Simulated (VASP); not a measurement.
Calculation: PBE GGA, VASP's PBE PAW potentials (set 64) (plane waves; VASP).

VASP ran on this input.

### INCAR
```
# general
SYSTEM  = Ga31As31Si
PREC    = Normal
ENCUT   = 400   # plane-wave cut-off (eV)
LREAL   = Auto   # projection in real space or not
LASPH   = .TRUE.
ISYM    = 0
NELECT  = 254.0

# electronic loop
EDIFF   = 1E-5   # SCF stop (eV)
NELM    = 100   # most electronic steps
NELMIN  = 4
ALGO    = Fast   # Davidson, then RMM-DIIS
LMAXMIX = 4

# smearing
ISMEAR  = 0
SIGMA   = 0.05   # width (eV)

# functional
GGA     = PE   # PBE

# spin
ISPIN   = 2   # spin-polarised
MAGMOM  = 63*0.0317
NUPDOWN = 2

# ions
IBRION  = 2
NSW     = 70
ISIF    = 2   # forces and stress, cell fixed
EDIFFG  = -0.03   # ionic stop

# output
LWAVE   = .TRUE.
LCHARG  = .FALSE.
LORBIT  = 10
```

### POSCAR
```
Ga31As31Si
1.0
 11.5222104212   0.0000000000   0.0000000000
  0.0000000000  11.5222104212   0.0000000000
  0.0000000000   0.0000000000  11.5222104212
Ga As Si
31 31 1
direct
  0.5000000000   0.0000000000   0.0000000000
  0.7500000000   0.2500000000   0.0000000000
  0.7500000000   0.0000000000   0.2500000000
  0.0000000000   0.0000000000   0.0000000000
  0.2500000000   0.2500000000   0.0000000000
  0.5000000000   0.5000000000   0.0000000000
  0.7500000000   0.7500000000   0.0000000000
  0.2500000000   0.0000000000   0.2500000000
  0.5020820000   0.2539260000   0.2471270000
  0.7474550000   0.4967480000   0.2474220000
  0.5000000000   0.0000000000   0.5000000000
  0.7503390000   0.2466400000   0.4969290000
  0.7500000000   0.0000000000   0.7500000000
  0.0000000000   0.5000000000   0.0000000000
  0.2500000000   0.7500000000   0.0000000000
  0.0000000000   0.2500000000   0.2500000000
  0.2500000000   0.5000000000   0.2500000000
  0.5000000000   0.7500000000   0.2500000000
  0.0000000000   0.0000000000   0.5000000000
  0.2500000000   0.2500000000   0.5000000000
  0.7500000000   0.7500000000   0.5000000000
  0.2500000000   0.0000000000   0.7500000000
  0.5000000000   0.2500000000   0.7500000000
  0.7500000000   0.5000000000   0.7500000000
  0.0000000000   0.7500000000   0.2500000000
  0.0000000000   0.5000000000   0.5000000000
  0.2500000000   0.7500000000   0.5000000000
  0.0000000000   0.2500000000   0.7500000000
  0.2500000000   0.5000000000   0.7500000000
  0.5000000000   0.7500000000   0.7500000000
  0.0000000000   0.7500000000   0.7500000000
  0.6250000000   0.1250000000   0.1250000000
  0.8750000000   0.3750000000   0.1250000000
  0.8750000000   0.1250000000   0.3750000000
  0.1250000000   0.1250000000   0.1250000000
  0.3750000000   0.3750000000   0.1250000000
  0.6250000000   0.6250000000   0.1250000000
  0.8750000000   0.8750000000   0.1250000000
  0.3750000000   0.1250000000   0.3750000000
  0.8750000000   0.6250000000   0.3750000000
  0.6250000000   0.1250000000   0.6250000000
  0.8750000000   0.3750000000   0.6250000000
  0.8750000000   0.1250000000   0.8750000000
  0.1250000000   0.6250000000   0.1250000000
  0.3750000000   0.8750000000   0.1250000000
  0.1250000000   0.3750000000   0.3750000000
  0.3750000000   0.6250000000   0.3750000000
  0.6250000000   0.8750000000   0.3750000000
  0.1250000000   0.1250000000   0.6250000000
  0.3750000000   0.3750000000   0.6250000000
  0.6250000000   0.6250000000   0.6250000000
  0.8750000000   0.8750000000   0.6250000000
  0.3750000000   0.1250000000   0.8750000000
  0.6250000000   0.3750000000   0.8750000000
  0.8750000000   0.6250000000   0.8750000000
  0.1250000000   0.8750000000   0.3750000000
  0.1250000000   0.6250000000   0.6250000000
  0.3750000000   0.8750000000   0.6250000000
  0.1250000000   0.3750000000   0.8750000000
  0.3750000000   0.6250000000   0.8750000000
  0.6250000000   0.8750000000   0.8750000000
  0.1250000000   0.8750000000   0.8750000000
  0.4990200000   0.5035860000   0.5020430000
```

**KPOINTS**
```
Automatic mesh
0
Gamma
1 1 1
0 0 0
```

POTCAR, in this order: Ga As Si (PBE.64 set). Program: vasp_gam.

Output of the run:

### OSZICAR
```
...
RMM:   2    -0.248655392475E+03   -0.68659E-03   -0.82642E-03   640   0.172E-01    0.509E-02
RMM:   3    -0.248655533582E+03   -0.14111E-03   -0.14434E-03   681   0.707E-02    0.322E-02
RMM:   4    -0.248655543464E+03   -0.98823E-05   -0.17795E-04   648   0.270E-02    0.210E-02
RMM:   5    -0.248655547143E+03   -0.36785E-05   -0.54983E-05   524   0.143E-02
   6 F= -.24865555E+03 E0= -.24864128E+03  d E =-.930597E-02  mag=     2.0000
       N       E                     dE             d eps       ncg     rms          rms(c)
DAV:   1    -0.248660117434E+03   -0.45740E-02   -0.72127E-01   640   0.157E+00    0.278E-01
RMM:   2    -0.248662997758E+03   -0.28803E-02   -0.34661E-02   640   0.352E-01    0.105E-01
RMM:   3    -0.248663594772E+03   -0.59701E-03   -0.60839E-03   683   0.145E-01    0.672E-02
RMM:   4    -0.248663634532E+03   -0.39760E-04   -0.73605E-04   651   0.553E-02    0.438E-02
RMM:   5    -0.248663650950E+03   -0.16417E-04   -0.23460E-04   649   0.297E-02    0.173E-02
RMM:   6    -0.248663656805E+03   -0.58551E-05   -0.49930E-05   483   0.136E-02
   7 F= -.24866366E+03 E0= -.24864936E+03  d E =-.174156E-01  mag=     2.0000
       N       E                     dE             d eps       ncg     rms          rms(c)
DAV:   1    -0.248669811620E+03   -0.61607E-02   -0.17614E-01   672   0.776E-01    0.119E-01
RMM:   2    -0.248670459763E+03   -0.64814E-03   -0.74457E-03   640   0.164E-01    0.468E-02
RMM:   3    -0.248670607087E+03   -0.14732E-03   -0.13747E-03   679   0.697E-02    0.329E-02
RMM:   4    -0.248670621417E+03   -0.14329E-04   -0.17993E-04   646   0.273E-02    0.219E-02
RMM:   5    -0.248670625263E+03   -0.38460E-05   -0.54350E-05   493   0.147E-02
   8 F= -.24867063E+03 E0= -.24865632E+03  d E =-.696846E-02  mag=     2.0000
       N       E                     dE             d eps       ncg     rms          rms(c)
DAV:   1    -0.248674507000E+03   -0.38856E-02   -0.35315E-01   640   0.110E+00    0.169E-01
RMM:   2    -0.248675805385E+03   -0.12984E-02   -0.14955E-02   640   0.233E-01    0.663E-02
RMM:   3    -0.248676103589E+03   -0.29820E-03   -0.27776E-03   678   0.990E-02    0.464E-02
RMM:   4    -0.248676133515E+03   -0.29926E-04   -0.36753E-04   660   0.389E-02    0.309E-02
RMM:   5    -0.248676140991E+03   -0.74755E-05   -0.10808E-04   634   0.208E-02    0.114E-02
RMM:   6    -0.248676144468E+03   -0.34779E-05   -0.25167E-05   419   0.979E-03
   9 F= -.24867614E+03 E0= -.24866182E+03  d E =-.124877E-01  mag=     2.0000
       N       E                     dE             d eps       ncg     rms          rms(c)
DAV:   1    -0.248667265620E+03    0.88754E-02   -0.14118E+00   640   0.220E+00    0.340E-01
RMM:   2    -0.248672424839E+03   -0.51592E-02   -0.59590E-02   640   0.464E-01    0.132E-01
RMM:   3    -0.248673593258E+03   -0.11684E-02   -0.10992E-02   680   0.197E-01    0.928E-02
RMM:   4    -0.248673701324E+03   -0.10807E-03   -0.14166E-03   654   0.769E-02    0.623E-02
RMM:   5    -0.248673729206E+03   -0.27882E-04   -0.42646E-04   647   0.413E-02    0.234E-02
RMM:   6    -0.248673743191E+03   -0.13984E-04   -0.10641E-04   600   0.195E-02    0.131E-02
RMM:   7    -0.248673744116E+03   -0.92541E-06   -0.17604E-05   400   0.787E-03
  10 F= -.24867374E+03 E0= -.24865939E+03  d E =-.100873E-01  mag=     2.0000
       N       E                     dE             d eps       ncg     rms          rms(c)
DAV:   1    -0.248674866795E+03   -0.11236E-02   -0.56954E-01   640   0.140E+00    0.210E-01
RMM:   2    -0.248676907576E+03   -0.20408E-02   -0.23740E-02   640   0.293E-01    0.831E-02
RMM:   3    -0.248677368114E+03   -0.46054E-03   -0.43765E-03   680   0.125E-01    0.567E-02
RMM:   4    -0.248677409122E+03   -0.41009E-04   -0.56420E-04   653   0.488E-02    0.355E-02
RMM:   5    -0.248677420930E+03   -0.11808E-04   -0.16277E-04   647   0.258E-02    0.126E-02
RMM:   6    -0.248677426156E+03   -0.52256E-05   -0.40105E-05   450   0.120E-02
  11 F= -.24867743E+03 E0= -.24866309E+03  d E =-.137694E-01  mag=     2.0000
       N       E                     dE             d eps       ncg     rms          rms(c)
DAV:   1    -0.248680885721E+03   -0.34648E-02   -0.13534E-01   672   0.688E-01    0.126E-01
RMM:   2    -0.248681473501E+03   -0.58778E-03   -0.75896E-03   640   0.161E-01    0.435E-02
RMM:   3    -0.248681605736E+03   -0.13224E-03   -0.13544E-03   674   0.672E-02    0.280E-02
RMM:   4    -0.248681615975E+03   -0.10239E-04   -0.17641E-04   661   0.258E-02    0.180E-02
RMM:   5    -0.248681618966E+03   -0.29918E-05   -0.47087E-05   488   0.131E-02
  12 F= -.24868162E+03 E0= -.24866729E+03  d E =-.419281E-02  mag=     2.0000
       N       E                     dE             d eps       ncg     rms          rms(c)
DAV:   1    -0.248682591234E+03   -0.97526E-03   -0.13378E-01   672   0.684E-01    0.125E-01
RMM:   2    -0.248683185257E+03   -0.59402E-03   -0.76248E-03   640   0.161E-01    0.437E-02
RMM:   3    -0.248683325778E+03   -0.14052E-03   -0.14003E-03   684   0.679E-02    0.297E-02
RMM:   4    -0.248683335263E+03   -0.94843E-05   -0.16946E-04   652   0.258E-02    0.186E-02
RMM:   5    -0.248683339398E+03   -0.41351E-05   -0.50910E-05   498   0.136E-02
  13 F= -.24868334E+03 E0= -.24866903E+03  d E =-.591324E-02  mag=     2.0000
       N       E                     dE             d eps       ncg     rms          rms(c)
DAV:   1    -0.248685072863E+03   -0.17376E-02   -0.82907E-02   656   0.535E-01    0.969E-02
RMM:   2    -0.248685473764E+03   -0.40090E-03   -0.47667E-03   640   0.128E-01    0.326E-02
RMM:   3    -0.248685546402E+03   -0.72639E-04   -0.74456E-04   660   0.520E-02    0.210E-02
RMM:   4    -0.248685552275E+03   -0.58730E-05   -0.10968E-04   645   0.203E-02    0.122E-02
RMM:   5    -0.248685554955E+03   -0.26792E-05   -0.26503E-05   434   0.996E-03
  14 F= -.24868555E+03 E0= -.24867126E+03  d E =-.221556E-02  mag=     2.0000
       N       E                     dE             d eps       ncg     rms          rms(c)
DAV:   1    -0.248685847326E+03   -0.29505E-03   -0.40877E-02   704   0.375E-01    0.676E-02
RMM:   2    -0.248686050347E+03   -0.20302E-03   -0.23752E-03   640   0.906E-02    0.231E-02
RMM:   3    -0.248686088170E+03   -0.37823E-04   -0.37575E-04   662   0.368E-02    0.153E-02
RMM:   4    -0.248686091394E+03   -0.32246E-05   -0.55065E-05   499   0.144E-02
  15 F= -.24868609E+03 E0= -.24867180E+03  d E =-.275200E-02  mag=     2.0000
       N       E                     dE             d eps       ncg     rms          rms(c)
DAV:   1    -0.248687135129E+03   -0.10470E-02   -0.66614E-02   640   0.481E-01    0.777E-02
RMM:   2    -0.248687422330E+03   -0.28720E-03   -0.34708E-03   640   0.109E-01    0.277E-02
RMM:   3    -0.248687483168E+03   -0.60838E-04   -0.58965E-04   667   0.451E-02    0.192E-02
RMM:   4    -0.248687490338E+03   -0.71695E-05   -0.84282E-05   569   0.173E-02
  16 F= -.24868749E+03 E0= -.24867321E+03  d E =-.139894E-02  mag=     2.0000
       N       E                     dE             d eps       ncg     rms          rms(c)
DAV:   1    -0.248687634174E+03   -0.15101E-03   -0.28732E-02   704   0.316E-01    0.509E-02
RMM:   2    -0.248687759828E+03   -0.12565E-03   -0.15008E-03   640   0.722E-02    0.194E-02
RMM:   3    -0.248687788507E+03   -0.28679E-04   -0.26614E-04   668   0.300E-02    0.136E-02
RMM:   4    -0.248687792094E+03   -0.35867E-05   -0.35680E-05   458   0.114E-02
  17 F= -.24868779E+03 E0= -.24867352E+03  d E =-.170070E-02  mag=     2.0000
       N       E                     dE             d eps       ncg     rms          rms(c)
DAV:   1    -0.248688500550E+03   -0.71204E-03   -0.55113E-02   640   0.432E-01    0.746E-02
RMM:   2    -0.248688738230E+03   -0.23768E-03   -0.27565E-03   640   0.972E-02    0.273E-02
RMM:   3    -0.248688787719E+03   -0.49489E-04   -0.45182E-04   685   0.389E-02    0.177E-02
RMM:   4    -0.248688791727E+03   -0.40083E-05   -0.51692E-05   494   0.142E-02
  18 F= -.24868879E+03 E0= -.24867452E+03  d E =-.999634E-03  mag=     2.0000
```

OUTCAR:
```
------------------------ aborting loop because EDIFF is reached ----------------------------------------
  FORCE on cell =-STRESS in cart. coord.  units (eV):
  Direction    XX          YY          ZZ          XY          YZ          ZX
  --------------------------------------------------------------------------------------
  Total       31.8313184     31.8295610     31.8877937     -1.4884698      1.3844122     -1.3958320
  in kB       33.3394018     33.3375611     33.3985527     -1.5589896      1.4500020     -1.4619628
  external PRESSURE =      33.3585052 kB  Pullay stress =       0.0000000 kB
  volume of cell :     1529.70
      direct lattice vectors                 reciprocal lattice vectors
    11.522210421  0.000000000  0.000000000     0.086788903  0.000000000  0.000000000
     0.000000000 11.522210421  0.000000000     0.000000000  0.086788903  0.000000000
     0.000000000  0.000000000 11.522210421     0.000000000  0.000000000  0.086788903
  FREE ENERGIE OF THE ION-ELECTRON SYSTEM (eV)
  ---------------------------------------------------
  free  energy   TOTEN  =      -248.6887917273 eV

  energy  without entropy=     -248.6602477418  energy(sigma->0) =     -248.67451973

 total charge

# of ion       s       p       d       tot
------------------------------------------
    1        1.087   1.119   0.123   2.329
    2        1.108   1.141   0.127   2.376
    3        1.108   1.139   0.127   2.374
    4        1.092   1.133   0.125   2.350
    5        1.096   1.119   0.122   2.338
    6        1.095   1.144   0.127   2.367
    7        1.096   1.119   0.122   2.338
    8        1.096   1.117   0.122   2.335
    9        1.149   0.973   0.093   2.214
   10        1.149   0.972   0.093   2.214
   11        1.096   1.143   0.127   2.365
   12        1.147   0.983   0.094   2.224
   13        1.096   1.119   0.122   2.337
   14        1.087   1.119   0.123   2.328
   15        1.101   1.131   0.126   2.358
   16        1.108   1.139   0.127   2.374
   17        1.110   1.119   0.122   2.352
   18        1.110   1.119   0.123   2.352
   19        1.087   1.119   0.123   2.328
   20        1.110   1.119   0.123   2.351
   21        1.110   1.120   0.123   2.352
   22        1.101   1.132   0.126   2.359
   23        1.110   1.118   0.122   2.351
   24        1.111   1.118   0.122   2.351
   25        1.096   1.117   0.122   2.335
   26        1.096   1.143   0.127   2.366
   27        1.092   1.129   0.124   2.344
   28        1.096   1.119   0.122   2.338
   29        1.092   1.128   0.123   2.343
   30        1.092   1.129   0.123   2.344
   31        1.101   1.132   0.126   2.359
   32        1.228   1.573   0.025   2.827
   33        1.228   1.573   0.025   2.827
   34        1.228   1.573   0.025   2.827
   35        1.223   1.586   0.025   2.834
   36        1.228   1.569   0.025   2.822
   37        1.228   1.569   0.025   2.822
   38        1.223   1.586   0.025   2.834
   39        1.228   1.569   0.025   2.822
   40        1.228   1.569   0.025   2.821
   41        1.228   1.569   0.025   2.822
   42        1.228   1.569   0.025   2.822
   43        1.222   1.587   0.025   2.834
   44        1.225   1.580   0.025   2.829
   45        1.225   1.580   0.025   2.830
   46        1.229   1.590   0.025   2.844
   47        1.228   1.560   0.030   2.818
   48        1.229   1.590   0.025   2.844
   49        1.225   1.580   0.025   2.830
   50        1.228   1.560   0.029   2.817
   51        1.228   1.560   0.030   2.818
   52        1.225   1.580   0.025   2.830
   53        1.225   1.580   0.025   2.830
   54        1.229   1.590   0.025   2.844
   55        1.225   1.580   0.025   2.830
   56        1.224   1.558   0.024   2.806
   57        1.222   1.587   0.025   2.834
   58        1.222   1.587   0.025   2.834
   59        1.224   1.559   0.024   2.807
   60        1.221   1.587   0.025   2.833
   61        1.224   1.559   0.024   2.807
   62        1.227   1.586   0.025   2.837
   63        0.837   0.740   0.000   1.577
--------------------------------------------------
tot         73.067  84.053   4.536 161.656

 magnetization (x)

# of ion       s       p       d       tot
------------------------------------------
    1        0.003   0.005   0.003   0.010
    2        0.012   0.002   0.002   0.017
    3        0.013   0.003   0.002   0.017
    4        0.001   0.004   0.001   0.006
    5        0.016   0.006   0.000   0.022
    6        0.000   0.003   0.001   0.004
    7        0.016   0.006   0.000   0.022
    8        0.016   0.006   0.000   0.022
    9        0.033   0.026   0.001   0.059
   10        0.034   0.026   0.001   0.060
   11        0.000   0.003   0.001   0.004
   12        0.029   0.022   0.001   0.052
   13        0.016   0.006   0.000   0.022
   14        0.003   0.005   0.003   0.010
   15        0.013   0.001   0.001   0.016
   16        0.013   0.003   0.002   0.017
   17        0.016   0.003   0.002   0.020
   18        0.015   0.003   0.002   0.020
...
```
(Selected blocks of OUTCAR.)

### CONTCAR
```
Ga31As31Si
   1.00000000000000
    11.5222104212000005    0.0000000000000000    0.0000000000000000
     0.0000000000000000   11.5222104212000005    0.0000000000000000
     0.0000000000000000    0.0000000000000000   11.5222104212000005
  Ga              As              Si
    31    31     1
Direct
     0.4973076193650919    0.0010394832426682    0.0008741567829809
     0.7504037128804717    0.2496130935438909    0.9966768307732670
     0.7501161482639722    0.9968477146431916    0.2495944220849159
     0.0009177274010434    0.9989825402881150    0.9990069803959575
     0.2510093869394555    0.2491415590418277    0.0007232303604771
     0.5005244865708259    0.4993188393848516    0.9985631036644451
     0.7508113266786171    0.7487579566688026    0.0007870092761085
     0.2514740651139137    0.0012902562711095    0.2492744193949074
     0.4986562711897418    0.2453272659632185    0.2441710295948908
     0.7544578573941538    0.5012037512767573    0.2443014139338661
     0.5006336950762702    0.9989635708442877    0.4987786123935227
     0.7571401965265149    0.2428849246061227    0.5040440292205186
     0.7510283408537323    0.0003949817095864    0.7488995650640791
     0.9989729956953222    0.5025959053836182    0.0009649690283780
     0.2487181717547308    0.7512237390677924    0.0015648685389523
     0.0031418301345954    0.2498268399969021    0.2495824432583068
     0.2513259616847409    0.5004492537692347    0.2533709066606299
     0.4996975050624375    0.7487899559773682    0.2532656979459808
     0.9991187100777732    0.0009063417801014    0.5024673212960107
     0.2514095142108805    0.2536386853010976    0.5001596699164369
     0.7464457990052674    0.7486157768410717    0.5001977926101425
     0.2487441406877879    0.0016701899049661    0.7510408851508044
     0.4994924533929742    0.2537344082488113    0.7487490129436593
     0.7462072601797876    0.5006249932973701    0.7488262767083527
     0.9986793963325138    0.7486305547163828    0.2493604905694680
     0.0009890027432386    0.4993295642786564    0.4987513731479295
     0.2488226747102384    0.7510603967669561    0.5040192565436414
     0.9994245394125701    0.2490825722953117    0.7488810189762743
     0.2488550439211900    0.5042821640942403    0.7507555796931789
     0.4955832093690097    0.7512847775509113    0.7508415457287489
     0.9984894154397620    0.7511299578399113    0.7510437766423775
     0.6289736423803443    0.1238947313630542    0.1235625326589389
     0.8760954671454076    0.3710292591746328    0.1236166826247321
     0.8761144742977715    0.1237941823803941    0.3710393413079563
     0.1258080213561937    0.1243119761326086    0.1242986020023096
     0.3762547442983437    0.3769421835062892    0.1260593886188804
     0.6229685862585981    0.6235776812879353    0.1260197100759877
     0.8755928289257839    0.8741397540651565    0.1243132689710134
     0.3769970324236166    0.1270741426189725    0.3764122052456491
     0.8729015151308062    0.6229731380598696    0.3763700107058410
     0.6229813954032948    0.1260604368896239    0.6238011350830278
     0.8738387720275679    0.3770793134650244    0.6238178087290693
     0.8757318883844880    0.1242615929495291    0.8739973758000742
     0.1257428421808394    0.6246431533529178    0.1266303849725109
     0.3753972777803879    0.8742812828823534    0.1264807069220830
     0.1254082257483894    0.3751371902517375    0.3749401465251679
     0.3774219816220527    0.6227806866761131    0.3823001741424042
     0.6248950920699682    0.8745777100689682    0.3749755448895811
     0.1259469598682057    0.1266831534459488    0.6243232340064990
     0.3775688209102404    0.3826737893212466    0.6222421643200133
     0.6174655866587093    0.6227921017611958    0.6224738969093689
     0.8735132601738941    0.8739632629566932    0.6243430130737146
     0.3753469247314534    0.1266370296450734    0.8740325391803081
     0.6249098798239776    0.3750480010236731    0.8745984052346929
     0.8734888531283366    0.6245899108514623    0.8741378237676211
     0.1245945498353812    0.8754307836445291    0.3755035374935468
     0.1227814596490398    0.6257075415292978    0.6254550935883784
     0.3741119620991410    0.8771865856724131    0.6254635361708234
     0.1246857338785187    0.3757886858646061    0.8752667119752832
     0.3741478707183950    0.6258630703510671    0.8767955295991854
     0.6242166312503632    0.8753317621416056    0.8753679235071249
     0.1252945418822601    0.8747168207854912    0.8746493823617810
     0.5041007198896083    0.4962870712853766    0.4956955012372234
```

The cell is charged, with a uniform compensating background, so its printed pressure depends on the zero of the potential and isn't a physical one. NUPDOWN = 2 holds the cell in a triplet. This needn't be the ground state: the lowest empty spin-down level (2.96 eV) lies below the highest filled spin-up level (3.07 eV), so a singlet should be tried too. The supercell is sampled at Γ alone, which is coarse: total energies, pressure and levels can be off, energies of defects by several tenths of an eV.

The cell is a supercell with a defect, built from GaAs (zinc blende): Si_Ga-vac_As, charge -2.
